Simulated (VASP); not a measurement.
# Sc on the Cu site in Cu

Aim: the formation energy and local structure of Sc on the Cu site in Cu.

Calculated with VASP 6.6.1; PBEsol; plane waves and PAW (Cu), in the first sound run; inputs show where later runs differ.

Report form: the programs' logs are mostly left out.

## 1. The host crystal

Symmetry: Fm-3m, No. 225, cubic system. Conventional cell: a = 3.610 Å, b = 3.610 Å, c = 3.610 Å, α = 90.00°, β = 90.00°, γ = 90.00°. Cu has 12 Cu at 2.55 Å nearest.

Coordinates:

```xyz
1
Lattice="0.0000 1.8050 1.8050 1.8050 0.0000 1.8050 1.8050 1.8050 0.0000" Properties=species:S:1:pos:R:3 pbc="T T T"
Cu    0.0000    0.0000    0.0000
```

## 2. The host at zero pressure

First cell and atoms are relaxed at a raised cutoff, so that later runs start from this functional's own cell.

Contents of INCAR:

```
SYSTEM = Cu
PREC = Accurate
ENCUT = 390
EDIFF = 1E-06
NELM = 120
ISMEAR = 1
SIGMA = 0.15
LREAL = .FALSE.
ALGO = Normal
GGA = PS
NBANDS = 11
LORBIT = 11
LWAVE = .FALSE.
LCHARG = .FALSE.
KPAR = 4
IBRION = 2
NSW = 40
ISIF = 3
EDIFFG = -0.02
POTIM = 0.4
```

Contents of POSCAR:

```
Cu
1.0
    0.0000000000      1.8050000000      1.8050000000
    1.8050000000      0.0000000000      1.8050000000
    1.8050000000      1.8050000000      0.0000000000
Cu
1
Direct
    0.0000000000      0.0000000000      0.0000000000
```

Contents of KPOINTS:

```
Automatic mesh
0
Gamma
16 16 16
0 0 0
```

PAW data sets: Cu (PBE family, release 64).

The run is started by

```console
$ mpirun -np 4 vasp_std
```

The job ended after 3.2 s (4 MPI ranks of Intel Xeon 6975P-C (Granite Rapids), shared host; peak memory 0.46 GiB).

This run has no spin polarisation. Its electron count is odd, so without a moment it is a metal by construction. The PAW data sets were made with PBE, which is usual practice but a small mismatch for other functionals. The run keeps the 48 symmetry operations of its start, so it cannot find a distortion of lower symmetry.

The steps of the relaxation:

```tsv
step	energy less that of the first step (eV)	largest force (eV/Å)	pressure (GPa)	volume (Å³)
1	0.0000	0.0000	-5.79	11.76
2	-0.0078	0.0000	1.88	11.19
3	-0.0085	0.0000	0.00	11.31
```

```tsv
conventional cell, symmetrised	before	after	change
a (Å)	3.610	3.564	-1.3 %
b (Å)	3.610	3.564	-1.3 %
c (Å)	3.610	3.564	-1.3 %
volume (Å³/atom)	11.76	11.31	-3.8 %
```

Final coordinates:

```
Cu
1.0
     0.00000    1.78178    1.78178
     1.78178    0.00000    1.78178
     1.78178    1.78178    0.00000
Cu
1
Direct
  0.00000 0.00000 0.00000
```

Numbers from this step:

```
electronic cycles   : 26
electrons           : 11
free energy (TOTEN) : -4.312 eV
Fermi energy        : 7.901 eV
metallic            : yes
```

The run ended after 3 ionic steps, 0.008 eV below its first step, once forces and stress met EDIFFG = -0.02.

## 3. The perfect supercell

System of this step: Cu. Symmetry: Fm-3m, No. 225, cubic system. Conventional cell: a = 3.564 Å, b = 3.564 Å, c = 3.564 Å, α = 90.00°, β = 90.00°, γ = 90.00°. Nearest to Cu lie 12 Cu at 2.52 Å.

The same cell, mesh and cutoff without the defect give the energy to subtract and, in a gapped host, the band edges to count from, so that most errors cancel.

Contents of INCAR:

```
SYSTEM = Cu
PREC = Normal
ENCUT = 300
EDIFF = 1E-05
NELM = 120
ISMEAR = 1
SIGMA = 0.2
LREAL = Auto
ALGO = Fast
GGA = PS
LORBIT = 11
LWAVE = .FALSE.
LCHARG = .FALSE.
KPAR = 4
```

Contents of POSCAR:

```
Cu
1.0
    7.1271285644      0.0000000000      0.0000000000
    0.0000000000      7.1271285644      0.0000000000
    0.0000000000      0.0000000000      7.1271285644
Cu
32
Direct
    0.5000000000      0.0000000000      0.0000000000
    0.7500000000      0.2500000000      0.0000000000
    0.7500000000      0.0000000000      0.2500000000
    0.0000000000      0.0000000000      0.0000000000
    0.2500000000      0.2500000000      0.0000000000
    0.5000000000      0.5000000000      0.0000000000
    0.7500000000      0.7500000000      0.0000000000
    0.2500000000      0.0000000000      0.2500000000
    0.5000000000      0.2500000000      0.2500000000
    0.7500000000      0.5000000000      0.2500000000
    0.5000000000      0.0000000000      0.5000000000
    0.7500000000      0.2500000000      0.5000000000
    0.7500000000      0.0000000000      0.7500000000
    0.0000000000      0.5000000000      0.0000000000
    0.2500000000      0.7500000000      0.0000000000
    0.0000000000      0.2500000000      0.2500000000
    0.2500000000      0.5000000000      0.2500000000
    0.5000000000      0.7500000000      0.2500000000
    0.0000000000      0.0000000000      0.5000000000
    0.2500000000      0.2500000000      0.5000000000
    0.5000000000      0.5000000000      0.5000000000
    0.7500000000      0.7500000000      0.5000000000
    0.2500000000      0.0000000000      0.7500000000
    0.5000000000      0.2500000000      0.7500000000
    0.7500000000      0.5000000000      0.7500000000
    0.0000000000      0.7500000000      0.2500000000
    0.0000000000      0.5000000000      0.5000000000
    0.2500000000      0.7500000000      0.5000000000
    0.0000000000      0.2500000000      0.7500000000
    0.2500000000      0.5000000000      0.7500000000
    0.5000000000      0.7500000000      0.7500000000
    0.0000000000      0.7500000000      0.7500000000
```

Contents of KPOINTS:

```
Automatic mesh
0
Monkhorst-Pack
5 5 5
0 0 0
```

The run is started by

```console
$ mpirun -np 4 vasp_std
```

It took 36 s on 4 MPI ranks; peak memory 1.3 GiB.

This step gave:

```
electronic cycles       : 14
electrons               : 352
free energy (TOTEN)     : -137.8652 eV
energy at zero smearing : -137.8628 eV
Fermi energy            : 7.861 eV
```

At this cutoff and mesh the cell shows a pressure of -2.3 GPa, where the relaxation had removed it: an error of the smaller basis, which host and defect cells share.

The host is treated as a metal, as its relaxation found a gap under 0.3 eV or none, and only the neutral defect is run.

## 4. Reference Sc

This step: PBEsol; plane waves and PAW (Sc_sv) (VASP 6.6.1).

System of this step: Sc. Symmetry: P6_3/mmc, No. 194, hexagonal system. The conventional cell has a = 3.310 Å, b = 3.310 Å, c = 5.276 Å, α = 90.00°, β = 90.00°, γ = 120.00°. Sc has 12 Sc at 3.26 to 3.31 Å nearest.

The reference for Sc is its crystal, relaxed at the cutoff of the large cell.

Contents of INCAR:

```
SYSTEM = Sc
PREC = Normal
ENCUT = 300
EDIFF = 1E-05
NELM = 120
ISMEAR = 1
SIGMA = 0.1
LREAL = Auto
ALGO = Fast
GGA = PS
NBANDS = 17
LORBIT = 11
LWAVE = .FALSE.
LCHARG = .FALSE.
KPAR = 4
IBRION = 2
NSW = 25
ISIF = 3
EDIFFG = -0.02
POTIM = 0.4
```

Contents of POSCAR:

```
Sc
1.0
    3.3100000000      0.0000000000      0.0000000000
   -1.6550000000      2.8665440865      0.0000000000
    0.0000000000      0.0000000000      5.2761400000
Sc
2
Direct
    0.0000000000      0.0000000000      0.0000000000
    0.3333333333      0.6666666667      0.5000000000
```

Contents of KPOINTS:

```
Automatic mesh
0
Gamma
9 9 5
0 0 0
```

The projector-augmented-wave data sets are Sc_sv (PBE family, release 64).

The run is started by

```console
$ mpirun -np 4 vasp_std
```

The job ended after 5.4 s (4 MPI ranks; peak memory 0.47 GiB).

The k-mesh is coarse for a metal. The run keeps the 24 symmetry operations of its start, so it cannot find a distortion of lower symmetry.

Step by step:

```tsv
step	energy less that of the first step (eV)	largest force (eV/Å)	pressure (GPa)	volume (Å³)
1	0.0000	0.0000	-3.25	50.06
2	-0.0362	0.0000	-0.32	47.18
3	-0.0365	0.0000	0.21	46.82
4	-0.0365	0.0000	0.09	46.88
5	-0.0378	0.0000	0.08	46.91
6	-0.0383	0.0000	0.02	46.94
```

```tsv
conventional cell, symmetrised	before	after	change
a (Å)	3.310	3.268	-1.3 %
b (Å)	3.310	3.268	-1.3 %
c (Å)	5.276	5.075	-3.8 %
volume (Å³/atom)	25.03	23.47	-6.2 %
```

Final coordinates:

```xyz
2
Lattice="3.2680 0.0000 0.0000 -1.6340 2.8302 0.0000 0.0000 0.0000 5.0754" Properties=species:S:1:pos:R:3 pbc="T T T"
Sc    0.0000    0.0000    0.0000
Sc    0.0000    1.8868    2.5377
```

Numbers from this step:

```
electronic cycles       : 44
electrons               : 22
free energy (TOTEN)     : -13.22 eV
energy at zero smearing : -13.22 eV
Fermi energy            : 3.872 eV
```

The run ended after 6 ionic steps, 0.038 eV below its first step, once forces and stress met EDIFFG = -0.02.

Energy at zero smearing: -13.21888 eV.

## 5. The defect cell

This step: PBEsol; plane waves and PAW (Sc_sv, Cu) (VASP 6.6.1).

System of this step: ScCu31. The cell holds 32 atoms: 1 Sc and 31 Cu. Its edges and angles: a = 7.127 Å, b = 7.127 Å, c = 7.127 Å, α = 90.0°, β = 90.0°, γ = 90.0°. It derives from Cu. Nearest the centre at fractional (0.500, 0.000, 0.000): Sc1 at 0.00 Å, Cu2 at 2.52 Å, Cu3 at 2.52 Å, Cu5 at 2.52 Å, Cu8 at 2.52 Å, Cu7 at 2.52 Å, Cu13 at 2.52 Å, Cu9 at 2.52 Å.

The host is treated as a metal, since its gap is under 0.3 eV or closed. The run keeps 48 symmetry operations, which cuts the number of k-points but bars distortions that break them. The atoms relax at the host's fixed cell.

Contents of INCAR:

```
SYSTEM = ScCu31
PREC = Normal
ENCUT = 300
EDIFF = 1E-05
NELM = 120
ISMEAR = 1
SIGMA = 0.2
LREAL = Auto
ALGO = Fast
GGA = PS
LORBIT = 11
LWAVE = .FALSE.
LCHARG = .TRUE.
KPAR = 4
IBRION = 2
NSW = 50
ISIF = 2
EDIFFG = -0.03
POTIM = 0.4
MAXMIX = 40
ISYM = 2
```

Contents of POSCAR:

```
ScCu31
1.0
    7.1271285644      0.0000000000      0.0000000000
    0.0000000000      7.1271285644      0.0000000000
    0.0000000000      0.0000000000      7.1271285644
Sc Cu
1 31
Direct
    0.5000000000      0.0000000000      0.0000000000
    0.7500000000      0.2500000000      0.0000000000
    0.7500000000      0.0000000000      0.2500000000
    0.0000000000      0.0000000000      0.0000000000
    0.2500000000      0.2500000000      0.0000000000
    0.5000000000      0.5000000000      0.0000000000
    0.7500000000      0.7500000000      0.0000000000
    0.2500000000      0.0000000000      0.2500000000
    0.5000000000      0.2500000000      0.2500000000
    0.7500000000      0.5000000000      0.2500000000
    0.5000000000      0.0000000000      0.5000000000
    0.7500000000      0.2500000000      0.5000000000
    0.7500000000      0.0000000000      0.7500000000
    0.0000000000      0.5000000000      0.0000000000
    0.2500000000      0.7500000000      0.0000000000
    0.0000000000      0.2500000000      0.2500000000
    0.2500000000      0.5000000000      0.2500000000
    0.5000000000      0.7500000000      0.2500000000
    0.0000000000      0.0000000000      0.5000000000
    0.2500000000      0.2500000000      0.5000000000
    0.5000000000      0.5000000000      0.5000000000
    0.7500000000      0.7500000000      0.5000000000
    0.2500000000      0.0000000000      0.7500000000
    0.5000000000      0.2500000000      0.7500000000
    0.7500000000      0.5000000000      0.7500000000
    0.0000000000      0.7500000000      0.2500000000
    0.0000000000      0.5000000000      0.5000000000
    0.2500000000      0.7500000000      0.5000000000
    0.0000000000      0.2500000000      0.7500000000
    0.2500000000      0.5000000000      0.7500000000
    0.5000000000      0.7500000000      0.7500000000
    0.0000000000      0.7500000000      0.7500000000
```

Contents of KPOINTS:

```
Automatic mesh
0
Monkhorst-Pack
5 5 5
0 0 0
```

PAW data sets: Sc_sv and Cu (PBE family, release 64).

The run is started by

```console
$ mpirun -np 4 vasp_std
```

Run time: 2.5 min. Hardware: 4 MPI ranks; peak memory 1.4 GiB.

Step by step:

```tsv
step	energy less that of the first step (eV)	largest force (eV/Å)
1	0.0000	0.7099
2	-0.1830	0.3901
3	-0.2681	0.1215
4	-0.2682	0.1218
5	-0.2748	0.0605
6	-0.2768	0.0057
```

The atoms that moved most (Å):

```tsv
atom	dx	dy	dz	length
Cu7	0.045	-0.045	0.000	0.064
Cu13	0.045	0.000	-0.045	0.064
Cu31	0.000	-0.045	-0.045	0.064
Cu3	0.045	0.000	0.045	0.064
Cu15	-0.045	-0.045	0.000	0.064
Cu23	-0.045	0.000	-0.045	0.064
Cu18	0.000	-0.045	0.045	0.064
Cu2	0.045	0.045	0.000	0.064
```

The relaxed structure:

```
Sc Cu
1.0
     7.12713    0.00000    0.00000
     0.00000    7.12713    0.00000
     0.00000    0.00000    7.12713
Sc Cu
1 31
Cartesian
  3.5636 0.0000 0.0000
  5.3905 1.8269 0.0000
  5.3905 0.0000 1.8269
  0.0000 0.0000 0.0000
  1.7366 1.8269 0.0000
  3.5636 3.5636 0.0000
  5.3905 5.3002 0.0000
  1.7366 0.0000 1.8269
  3.5636 1.8269 1.8269
  5.3573 3.5636 1.7937
  3.5636 0.0000 3.5636
  5.3573 1.7937 3.5636
  5.3905 0.0000 5.3002
  0.0000 3.5636 0.0000
  1.7366 5.3002 0.0000
  0.0000 1.7937 1.7937
  1.7698 3.5636 1.7937
  3.5636 5.3002 1.8269
  0.0000 0.0000 3.5636
  1.7698 1.7937 3.5636
  3.5636 3.5636 3.5636
  5.3573 5.3334 3.5636
  1.7366 0.0000 5.3002
  3.5636 1.8269 5.3002
  5.3573 3.5636 5.3334
  0.0000 5.3334 1.7937
  0.0000 3.5636 3.5636
  1.7698 5.3334 3.5636
  0.0000 1.7937 5.3334
  1.7698 3.5636 5.3334
  3.5636 5.3002 5.3002
  0.0000 5.3334 5.3334
```

This step gave:

- electronic cycles: 58
- electrons: 352
- free energy (TOTEN): -140.3249 eV
- energy at zero smearing: -140.3395 eV
- Fermi energy: 8.105 eV

Valence density in the ac plane at fractional y = 0.000, through the centre, with atoms of Sc and Cu within 0.45 Å of it. It is the smooth field of the valence electrons, not physical close to the nuclei.

Values in e/Å³, 11 rows by 16 columns, each cell a mean:
```
 7  2  0  0  0  0  1  4  5  2  0  0  0  0  1  5
 0  0  0  1  2  1  0  0  0  0  0  1  2  1  0  0
 0  0  2 10 12  3  0  0  0  0  1  8 13  4  0  0
 0  0  1  4  4  1  0  0  0  0  1  3  5  2  0  0
 5  1  0  0  0  0  1  3  5  1  0  0  0  0  1  3
12  4  0  0  0  0  1  9 12  4  0  0  0  0  1  9
 2  1  0  0  0  0  0  1  2  1  0  0  0  0  0  1
 0  0  1  7  8  2  0  0  0  0  1  5  9  3  0  0
 0  0  1  7  9  2  0  0  0  0  1  6 10  3  0  0
 1  0  0  1  1  0  0  1  1  0  0  0  1  0  0  1
11  3  0  0  0  0  1  5  7  3  0  0  0  0  1  8
```
Columns run along a (7.1 Å), rows up along c (7.1 Å). Atoms in or near the plane, at fractional coordinates: Sc at (0.50, 0.00), Cu at (0.76, 0.26), Cu at (0.00, 0.00), Cu at (0.24, 0.26), Cu at (0.50, 0.50), Cu at (0.76, 0.74), Cu at (0.00, 0.50), Cu at (0.24, 0.74).

The run ended after 6 ionic steps, 0.277 eV below its first step, once the forces on the free atoms met EDIFFG = -0.03.

The 12 first neighbours (Cu) lie 2.52 Å from the site in the perfect crystal and 2.58 Å on average after the relaxation (+2.5 %).

## 6. Formation energies

This step: point defect, PBEsol; plane waves and PAW (VASP 6.6.1).

This step runs nothing: it gathers the runs above.

Numbers from this step:

| Property | Result |
| --- | --- |
| formation energy of the neutral defect | -0.1755 eV |

Formation energy:

```tsv
formation energy (eV)	largest move (Å)
-0.1755	0.06387
```

E_f is E(defect cell) less E(perfect cell), corrected for the atoms exchanged with their references.

References, in eV an atom: Sc -6.609 (crystal P6_3/mmc) and Cu -4.308 (the host). They were run at the supercell's cutoff and functional, without U, and count both elements from their own phases.

## 7. Outcome

| Quantity | Value |
| --- | --- |
| formation energy at charge 0 | -0.175 eV |

What this shows: Sc on the Cu site costs -0.18 eV, with every exchanged atom at the energy of its element. The 12 first neighbours (Cu) lie 2.52 Å from the site in the perfect crystal and 2.58 Å on average after the relaxation (+2.5 %). The neutral formation energy is negative against the pure elements. These references then lie outside the range where the host is stable, or the host takes the defect up of itself. With metallic smearing the value can move by tenths of an eV with the k mesh. The supercell of 32 atoms is small, so interactions between images remain.

[Lines on the potential files, build, host, timing and source positions are cut from VASP's logs without a mark.]

[Logs are printed without paths, hosts, clocks, repeated set-up lines and the standing remarks that a program may print on its own settings, such as how far it seeks lower states.]

[Hosts, paths, dates, database ids (printed as entryN), source tags and the programs' standing remarks are cut or masked in the printed files.]

[Runs that stopped without an error message from VASP are left out.]

[In band tables of VASP the shares of atoms and orbitals are scaled to a sum of 1 inside the atoms' spheres.]
